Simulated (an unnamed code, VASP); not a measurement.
# Ga14Ge17O55 (amorphous 29Ga2O3-71GeO2 (mol %)) in two plane-wave programs, part 2 of 3

Aim: how closely do two programs agree when they are given the same cell, functional and k mesh? Of the first pair: The structure shown is the start of the unnamed-code relaxation below; VASP solves that cell, so the two are compared at the walk's first step.

VASP 6.6.1 and the unnamed code.

So far: Set-up; the unnamed code: relaxation, PBE.

### 3. VASP: single point, PBE, start cell, pair 1

Level of this step: PBE; plane waves and PAW (Ga_d, Ge_d, O) (VASP).

The same cell, functional, mesh and smearing now go to VASP, with its own data sets.

Lines of VASP's logs that name or quote its potential files are left out.

INCAR reads:

```
SYSTEM = Ga14Ge17O55
PREC = Accurate
ENCUT = 520
EDIFF = 1E-06
NELM = 120
ISMEAR = -1
SIGMA = 0.025
LREAL = Auto
ALGO = Normal
GGA = PE
NBANDS = 440
LORBIT = 11
LWAVE = .FALSE.
LCHARG = .FALSE.
ISIF = 2
LASPH = .TRUE.
GGA_COMPAT = .FALSE.
EFERMI = MIDGAP
NCORE = 2
```

POSCAR reads:

```
Ga14Ge17O55
1.0
   10.4342900000      0.1529200000     -0.0253500000
    0.1514600000     10.2880000000      0.1612400000
   -0.0237400000      0.1609900000     10.1967000000
Ga Ge O
14 17 55
Direct
    0.2309643146      0.4535281639      0.7893855918
    0.5617365835      0.9844159978      0.9107861158
    0.2839182429      0.5684100431      0.4539455797
    0.1891248317      0.4746392839      0.1378351306
    0.8966374527      0.3979385566      0.2378677559
    0.6391954723      0.7624569827      0.1024709015
    0.9674087731      0.6250999682      0.4381351509
    0.4177393212      0.7194502045      0.8964258575
    0.9603720085      0.3566327940      0.5988056880
    0.6382411881      0.4850072550      0.8910212955
    0.5785456081      0.6704218514      0.4151114882
    0.4573614338      0.5393902329      0.1448137958
    0.7767402589      0.6254707548      0.6725744075
    0.4580614518      0.2226372984      0.7525977836
    0.7767473285      0.8738602844      0.4406807411
    0.1419627352      0.0453738193      0.9794720528
    0.6606076870      0.2410610868      0.1425145111
    0.3938189279      0.1654944305      0.4501553432
    0.3681940051      0.2407077090      0.0210874113
    0.9211511662      0.6683087520      0.1129083997
    0.8685599698      0.1610800562      0.9900502562
    0.2147761801      0.7781942650      0.1391007417
    0.1024171245      0.2406693764      0.3623320039
    0.5466120127      0.0118137878      0.2526358292
    0.8492014331      0.8541406514      0.8543455841
    0.0964614852      0.9255418111      0.3955211919
    0.6692727190      0.3406967039      0.4712536533
    0.7551761263      0.0959355915      0.6679489502
    0.1784458386      0.0840118559      0.6478544559
    0.9655216697      0.4478384386      0.8956492301
    0.4734507311      0.5316554596      0.6548763668
    0.9007656354      0.5747218528      0.2821075698
    0.8027811246      0.7784079396      0.1663322453
    0.1629767395      0.9415421134      0.5540240676
    0.0544157489      0.4414387316      0.7308346679
    0.4151225377      0.0210922606      0.3666208126
    0.7989390949      0.0193157138      0.5218098640
    0.9546490022      0.7547407046      0.9518771721
    0.5296746145      0.9146653692      0.1100990131
    0.9390037340      0.2750400189      0.8801530193
    0.7001321356      0.1332645616      0.9926702533
    0.5436686684      0.3841498554      0.7573667636
    0.9804019149      0.0363375847      0.0337652492
    0.5404140650      0.2313222735      0.5001325030
    0.8589610785      0.0331816745      0.7992707886
    0.2722172061      0.2640665021      0.3786345213
    0.4398568579      0.8798313111      0.8362790286
    0.1303260321      0.6417994995      0.4872184151
    0.3055816981      0.2948253160      0.8417143647
    0.5589841331      0.6281203622      0.9914768622
    0.3408195427      0.6857885570      0.0707447732
    0.1380103488      0.0490125256      0.8072215308
    0.2016720573      0.8877394473      0.0068133100
    0.9672252862      0.3373543609      0.4130085365
    0.8748302137      0.5205572535      0.5592144806
    0.6961295784      0.8566052781      0.9292053164
    0.5705419897      0.6397915749      0.2402447111
    0.6049428251      0.6199796227      0.7350878016
    0.1292409252      0.4832496040      0.9532551797
    0.3089085749      0.5324279341      0.2773036524
    0.3509790392      0.4091723876      0.0712016989
    0.2253561530      0.1582441847      0.0715719288
    0.0949512868      0.6557272067      0.1544105015
    0.3259685016      0.4459736857      0.5980223508
    0.8973984084      0.5027007971      0.0570472381
    0.8434035255      0.2557068544      0.1367452319
    0.0577813269      0.0794207055      0.3216588663
    0.4828354498      0.1921349638      0.1619994741
    0.8535456657      0.7849434104      0.7005279264
    0.7141336612      0.3632327376      0.3072009220
    0.5959106042      0.4899617042      0.5102636057
    0.5999477371      0.0857704226      0.7295477019
    0.6263500517      0.8748096211      0.3545385929
    0.6136838551      0.3924272538      0.0544374077
    0.0846375699      0.2082700970      0.5719266127
    0.8099918661      0.5075936351      0.8243538494
    0.0837219737      0.3452372332      0.2093085312
    0.6834355436      0.1088651250      0.2676230230
    0.4300928818      0.6652953261      0.5172487801
    0.3460441014      0.1302880758      0.6216486283
    0.7345242785      0.7140926056      0.4968744691
    0.9462070290      0.8301566729      0.4016036449
    0.2131587739      0.8506541970      0.2948840401
    0.7835732862      0.2667372194      0.6036614663
    0.4564200852      0.1336796535      0.9168766112
    0.3557531628      0.5897910096      0.7902870968
```

KPOINTS reads:

```
Automatic mesh
0
Gamma
1 1 1
0 0 0
```

Potentials, in the order of the species: Ga_d, Ge_d and O (PBE family, release 64).

Command:

```sh
$ mpirun -np 8 vasp_gam
```

Numbers of over 12 decimals in the logs are rounded to 6 here.

Output:

```text
[banner, memory and clock lines left out]
running    8 mpi-ranks, on    1 nodes
[...]
LDA part: xc-table for (Slater+PW92), standard interpolation
 POSCAR, INCAR and KPOINTS ok, starting setup
[...]
entering main loop
       N       E                     dE             d eps       ncg     rms          rms(c)
DAV:   1     0.241162051458E+05    0.24116E+05   -0.24462E+05   992   0.440E+03
DAV:   2     0.569121792245E+04   -0.18425E+05   -0.17270E+05   880   0.120E+03
DAV:   3     0.371026339930E+03   -0.53202E+04   -0.50049E+04  1064   0.412E+02
DAV:   4    -0.518174426061E+03   -0.88920E+03   -0.86280E+03  1048   0.180E+02
[...]
DAV:  18    -0.524695224664E+03   -0.31518E-05   -0.57193E-05  1256   0.389E-02    0.597E-03
DAV:  19    -0.524695226886E+03   -0.22229E-05   -0.23044E-05  1072   0.183E-02    0.488E-03
DAV:  20    -0.524695226293E+03    0.59314E-06   -0.53304E-06   744   0.103E-02
   1 F= -.52469523E+03 E0= -.52469523E+03  d E =-.934448E-09
```

OUTCAR, selected parts (step 3):

```text
  Total        0.5281199      0.6806614      1.2953936    -13.5841633     -0.7434092      0.5128245
  in kB        0.7733814      0.9967641      1.8969809    -19.8927179     -1.0886522      0.7509828
  external PRESSURE =       1.2223755 kB  Pullay stress =       0.0000000 kB

 POSITION                                       TOTAL-FORCE (eV/Angst)
[...]
9.71010      7.03460      1.23570         0.229755     -0.216959     -0.090043
      9.06370      1.94940     10.09920        -0.186848      0.352659     -0.198590
      2.35560      8.06130      1.53840        -0.352431     -0.114320      0.125971
      1.09650      2.55000      3.73080         0.244492     -0.228800     -0.189427
      5.69930      0.24580      2.56410         0.223368      0.256515     -0.089971
      8.96990      9.05480      8.82770        -0.050086      0.041694     -0.165800
      1.13730      9.60040      4.17980        -0.176330     -0.061067      0.253266
      7.02380      3.68330      4.84320        -0.163551     -0.433070     -0.109258
      7.87840      1.21000      6.80720        -0.069009      0.120326     -0.063918
      1.85930      0.99590      6.61500         0.298211     -0.299463      0.187178
     10.12110      4.89920      9.18040         0.145294     -0.169002     -0.008510
      5.00510      5.64750      6.75130         0.020377      0.069626      0.074489
      9.47920      6.09590      2.94640         0.065526      0.031177      0.060358
      8.49040      8.15780      1.80120        -0.257347      0.208115      0.049226
[...]
-----------------------------------------------------------------------------------
    total drift:                               -0.006698      0.010225      0.014438

  FREE ENERGIE OF THE ION-ELECTRON SYSTEM (eV)
  ---------------------------------------------------
  free  energy   TOTEN  =      -524.6952262933 eV

  energy  without entropy=     -524.6952262924  energy(sigma->0) =     -524.69522629

[... 3 further parts left out ...]
[key lines of the parts left out:]
E-fermi :   3.2739
```

The run ends at a pressure of 0.12 GPa, with forces up to 0.54 eV/Å.

### 4. Side by side

Known differences besides the potentials themselves: the cutoff is 420 eV in the unnamed code and 520 eV in VASP (PREC = Accurate, projectors in real space). Total energies have different zeros and are not compared.

Forces on 9 of the 86 atoms, those with the largest forces and the largest differences (eV/Å; atoms numbered as in POSCAR):

```tsv
atom	unnamed code x, y, z	VASP x, y, z
Ge16	0.077, 0.454, 0.067	0.090, 0.396, 0.031
Ge18	0.403, 0.037, 0.352	0.418, 0.044, 0.342
Ge21	-0.224, 0.368, -0.196	-0.187, 0.353, -0.199
Ge22	-0.376, -0.131, 0.160	-0.352, -0.114, 0.126
Ge27	-0.130, -0.457, -0.097	-0.164, -0.433, -0.109
Ge29	0.330, -0.263, 0.121	0.298, -0.299, 0.187
O46	-0.394, 0.174, -0.114	-0.382, 0.140, -0.096
O56	0.060, -0.062, -0.009	0.131, -0.072, -0.038
O85	0.112, -0.094, -0.023	0.087, -0.070, 0.037
```

The forces differ by 22 meV/Å r.m.s., which is 16.8 % of the r.m.s. force of 0.130 eV/Å (both taken over all components).

### 5. The unnamed code: relaxation, PBE

This run makes the geometry at which the two programs are then compared.

The structure compared here is the end of the unnamed-code relaxation.

This is the run of step 2 again, met here at its other cell.

### 6. VASP: single point, PBE, relaxed atoms in a fixed cell, pair 2

The same cell, functional, mesh and smearing now go to VASP, with its own data sets.

INCAR, as its differences from that of step 3:

```diff
@@ -2,3 +2,3 @@
 PREC = Accurate
-ENCUT = 520
+ENCUT = 600
 EDIFF = 1E-06
```

POSCAR reads:

```
Ga14Ge17O55
1.0
   10.4342900000      0.1529200000     -0.0253500000
    0.1514600000     10.2880000000      0.1612400000
   -0.0237400000      0.1609900000     10.1967000000
Ga Ge O
14 17 55
Direct
    0.2310000000      0.4546300000      0.7886000000
    0.5551400000      0.9781100000      0.9041300000
    0.2852600000      0.5655200000      0.4523300000
    0.1916300000      0.4749300000      0.1382100000
    0.8966900000      0.4011400000      0.2391800000
    0.6367400000      0.7624700000      0.1037100000
    0.9668600000      0.6245400000      0.4390100000
    0.4124400000      0.7185600000      0.8982700000
    0.9608600000      0.3559400000      0.5994700000
    0.6383700000      0.4864700000      0.8913600000
    0.5773600000      0.6702400000      0.4149300000
    0.4642900000      0.5327200000      0.1429800000
    0.7748200000      0.6254800000      0.6726000000
    0.4601600000      0.2235800000      0.7511100000
    0.7741600000      0.8740200000      0.4363800000
    0.1431300000      0.0446600000      0.9803500000
    0.6625300000      0.2432500000      0.1445200000
    0.3933200000      0.1656400000      0.4516800000
    0.3675800000      0.2396400000      0.0187900000
    0.9210400000      0.6701800000      0.1128000000
    0.8720600000      0.1666100000      0.9942300000
    0.2144600000      0.7758900000      0.1419400000
    0.1027300000      0.2408000000      0.3605900000
    0.5453500000      0.0155400000      0.2475800000
    0.8484900000      0.8545900000      0.8530800000
    0.0954800000      0.9247000000      0.3970300000
    0.6680200000      0.3385700000      0.4727400000
    0.7556600000      0.0937300000      0.6672100000
    0.1793800000      0.0822600000      0.6487900000
    0.9673200000      0.4491900000      0.8961900000
    0.4733500000      0.5323800000      0.6553700000
    0.8983600000      0.5769100000      0.2830000000
    0.8006300000      0.7808300000      0.1652000000
    0.1618200000      0.9397600000      0.5556200000
    0.0546500000      0.4417000000      0.7309100000
    0.4149700000      0.0239300000      0.3637700000
    0.7960000000      0.0183500000      0.5190300000
    0.9552200000      0.7564100000      0.9525300000
    0.5267300000      0.9161100000      0.1067500000
    0.9467800000      0.2757200000      0.8845600000
    0.7043800000      0.1446800000      0.9909500000
    0.5446100000      0.3844400000      0.7601800000
    0.9820600000      0.0375500000      0.0351000000
    0.5379700000      0.2329000000      0.5028400000
    0.8612800000      0.0310400000      0.7966200000
    0.2707100000      0.2663500000      0.3814700000
    0.4322600000      0.8774500000      0.8329500000
    0.1299200000      0.6372600000      0.4871400000
    0.3059200000      0.2941000000      0.8398600000
    0.5591700000      0.6308300000      0.9903000000
    0.3397100000      0.6814200000      0.0717200000
    0.1414400000      0.0470400000      0.8084700000
    0.2025200000      0.8861100000      0.0098700000
    0.9659500000      0.3366900000      0.4127400000
    0.8744700000      0.5203900000      0.5593500000
    0.6948200000      0.8580800000      0.9275300000
    0.5699800000      0.6397000000      0.2399600000
    0.6033500000      0.6204100000      0.7350000000
    0.1299400000      0.4856900000      0.9531400000
    0.3129600000      0.5286200000      0.2766500000
    0.3519100000      0.4081200000      0.0679200000
    0.2272700000      0.1569300000      0.0707500000
    0.0941900000      0.6558800000      0.1573100000
    0.3286800000      0.4452200000      0.5985800000
    0.8975700000      0.5051800000      0.0571800000
    0.8458800000      0.2584100000      0.1420200000
    0.0603300000      0.0794300000      0.3211600000
    0.4838800000      0.1927400000      0.1603900000
    0.8528100000      0.7821300000      0.7008900000
    0.7111300000      0.3625200000      0.3086300000
    0.5975100000      0.4901300000      0.5126100000
    0.5996400000      0.0827000000      0.7271500000
    0.6246800000      0.8757300000      0.3495900000
    0.6128600000      0.3990600000      0.0608900000
    0.0838600000      0.2071500000      0.5732600000
    0.8094800000      0.5058200000      0.8245600000
    0.0851700000      0.3476000000      0.2093500000
    0.6844600000      0.1071900000      0.2653300000
    0.4281700000      0.6648400000      0.5163200000
    0.3462600000      0.1278300000      0.6220100000
    0.7320200000      0.7159600000      0.4966500000
    0.9458200000      0.8301000000      0.4006800000
    0.2138000000      0.8472700000      0.2981600000
    0.7832000000      0.2647600000      0.6044000000
    0.4605500000      0.1340100000      0.9156600000
    0.3540100000      0.5899900000      0.7903300000
```

KPOINTS is that of step 3.

Command:

```sh
$ mpirun -np 8 vasp_gam
```

Output:

```text
[... set-up lines as in an earlier step ...]
 entering main loop
       N       E                     dE             d eps       ncg     rms          rms(c)
DAV:   1     0.255298404116E+05    0.25530E+05   -0.26517E+05  1040   0.477E+03
DAV:   2     0.642285994195E+04   -0.19107E+05   -0.17651E+05   880   0.138E+03
DAV:   3     0.562711070889E+03   -0.58601E+04   -0.55170E+04  1072   0.450E+02
DAV:   4    -0.491239965376E+03   -0.10540E+04   -0.10166E+04  1040   0.202E+02
[...]
DAV:  17    -0.524941947291E+03   -0.17977E-04   -0.21995E-04  1072   0.458E-02    0.805E-03
DAV:  18    -0.524941949879E+03   -0.25877E-05   -0.46641E-05  1336   0.361E-02    0.535E-03
DAV:  19    -0.524941950618E+03   -0.73954E-06   -0.96344E-06   848   0.170E-02
   1 F= -.52494195E+03 E0= -.52494195E+03  d E =-.482851E-10
```

From OUTCAR (step 6):

```text
  Total       -1.4446780     -1.1150526     -0.4595454     -3.3331017      0.7050561      0.6839581
  in kB       -2.1155938     -1.6328887     -0.6729607     -4.8810111      1.0324877      1.0015918
  external PRESSURE =      -1.4738144 kB  Pullay stress =       0.0000000 kB

 POSITION                                       TOTAL-FORCE (eV/Angst)
[...]
9.70923      7.05382      1.23490        -0.016691      0.017757      0.011886
      9.10096      2.00750     10.14262         0.050628     -0.012676     -0.001399
      2.35188      8.03800      1.56699         0.018399      0.024952     -0.033043
      1.09983      2.55111      3.71305        -0.011049     -0.007447     -0.008087
      5.68682      0.28313      2.51318        -0.014095     -0.026272      0.006893
      8.96257      9.05911      8.81489         0.000720     -0.041822     -0.000843
      1.12690      9.59183      4.19507         0.028179     -0.003143      0.014118
      7.01037      3.66147      4.85804        -0.037637      0.015389     -0.011837
      7.88313      1.18726      6.79930        -0.003307     -0.021391     -0.055407
      1.86876      0.97817      6.62423        -0.030207     -0.038737      0.060243
     10.14006      4.91347      9.18609        -0.023192     -0.014198     -0.000409
      5.00415      5.65502      6.75645         0.033491      0.016656      0.012525
      9.45441      6.11819      2.95591        -0.001880      0.026249     -0.017368
      8.46835      8.18221      1.79010         0.052656      0.003525      0.000450
[...]
-----------------------------------------------------------------------------------
    total drift:                                0.017538      0.008286      0.009772

  FREE ENERGIE OF THE ION-ELECTRON SYSTEM (eV)
  ---------------------------------------------------
  free  energy   TOTEN  =      -524.9419506182 eV

  energy  without entropy=     -524.9419506182  energy(sigma->0) =     -524.94195062

[... 1 part as in an earlier step ...]

[... 2 further parts left out ...]
[key lines of the parts left out:]
E-fermi :   3.1921
```

The run ends at a pressure of -0.15 GPa, with forces up to 0.082 eV/Å.

### 7. Differences

What differs besides the data sets and the points named for the pairs above, as far as they apply: the cutoff is 420 eV in the unnamed code and 600 eV in VASP (PREC = Accurate, projectors in real space). Total energies have different zeros and are not compared.

The two programs side by side:

```tsv
quantity	unnamed code	VASP	difference
pressure (GPa)	-0.02	-0.15	+0.13
gap on the k mesh (eV)	1.274	1.235	+0.040
```

Forces on 7 of the 86 atoms, those with the largest forces and the largest differences (eV/Å; atoms numbered as in POSCAR):

```tsv
atom	unnamed code x, y, z	VASP x, y, z
Ge16	-0.001, -0.004, -0.007	0.012, -0.051, -0.042
Ge29	-0.003, 0.003, -0.014	-0.030, -0.039, 0.060
O51	0.001, -0.001, 0.001	-0.045, 0.018, 0.038
O53	0.000, 0.000, 0.002	-0.021, 0.020, 0.056
O56	0.007, -0.003, -0.007	0.075, -0.011, -0.031
O69	0.002, 0.000, 0.000	0.014, 0.049, 0.036
O85	-0.008, 0.008, -0.001	-0.036, 0.029, 0.056
```

The forces differ by 22 meV/Å r.m.s., where the r.m.s. force is 0.006 eV/Å in the unnamed code and 0.023 eV/Å in VASP: the atoms lie near their places of rest in the unnamed code, so a percentage would say little (all taken over all components). A gap on the mesh is an upper bound, since the band edges may lie between its points.

(Part 2 of 3 ends here.)

[Lines on the potential files, build, host, timing and source positions are cut from VASP's logs without a mark.]

[Logs are printed without paths, hosts, clocks, repeated set-up lines and the standing remarks that a program may print on its own settings, such as how far it seeks lower states.]

[Hosts, paths, dates, database ids (printed as entryN), source tags and the programs' standing remarks are cut or masked in the printed files.]

[VASP runs that did not converge can be left out without a line of their own.]
